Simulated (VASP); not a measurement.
OSZICAR of a VASP run on Ti₂N (space group P4_2/mnm):

File OSZICAR:
```
       N       E                     dE             d eps       ncg     rms          rms(c)
DAV:   1     0.718906256023E+03    0.71891E+03   -0.25356E+04  1632   0.184E+03
DAV:   2     0.506458400226E+02   -0.66826E+03   -0.65838E+03  1632   0.572E+02
DAV:   3    -0.619132771780E+02   -0.11256E+03   -0.11081E+03  2662   0.199E+02
DAV:   4    -0.713320428227E+02   -0.94188E+01   -0.93780E+01  2336   0.563E+01
DAV:   5    -0.718774608094E+02   -0.54542E+00   -0.54489E+00  2576   0.122E+01    0.313E+01
DAV:   6    -0.593105448519E+02    0.12567E+02   -0.92582E+01  2224   0.701E+01    0.108E+01
DAV:   7    -0.594011610684E+02   -0.90616E-01   -0.10032E+01  2340   0.157E+01    0.624E+00
DAV:   8    -0.593876782006E+02    0.13483E-01   -0.67535E-01  2096   0.394E+00    0.240E+00
DAV:   9    -0.593892947326E+02   -0.16165E-02   -0.29202E-01  2254   0.295E+00    0.902E-01
DAV:  10    -0.593843271563E+02    0.49676E-02   -0.82608E-02  2220   0.196E+00    0.265E-01
DAV:  11    -0.593851530408E+02   -0.82588E-03   -0.20041E-03  2034   0.375E-01    0.978E-02
DAV:  12    -0.593850661178E+02    0.86923E-04   -0.65085E-04  2418   0.146E-01    0.283E-02
DAV:  13    -0.593850507617E+02    0.15356E-04   -0.13162E-04  2424   0.676E-02    0.102E-02
DAV:  14    -0.593850508510E+02   -0.89247E-07   -0.83357E-06  2104   0.241E-02
   1 F= -.59385051E+02 E0= -.59297384E+02  d E =-.175334E+00
```

Problem. Which electronic solver shows in the log?

Solution. It is blocked Davidson (ALGO = Normal, or the opening steps of other solvers). The INCAR had ALGO = Normal.

Problem. Can the final energy be trusted as converged?

Solution. Self-consistency was reached. It stopped with EDIFF = 1E-6, NELM = 100 (PBEsol GGA, plane waves, VASP's PBE PAW potentials (set 64)).

The structure comes from a measured Ti2N entry (P4_2/mnm) of the Crystallography Open Database, whose conditions weren't checked. Its cell was scaled before the run, so it isn't the measured one, and it was not relaxed at this level. The k-mesh is coarse (spacing up to 0.35 per Å, 2π included), so the numbers may not be converged in it.
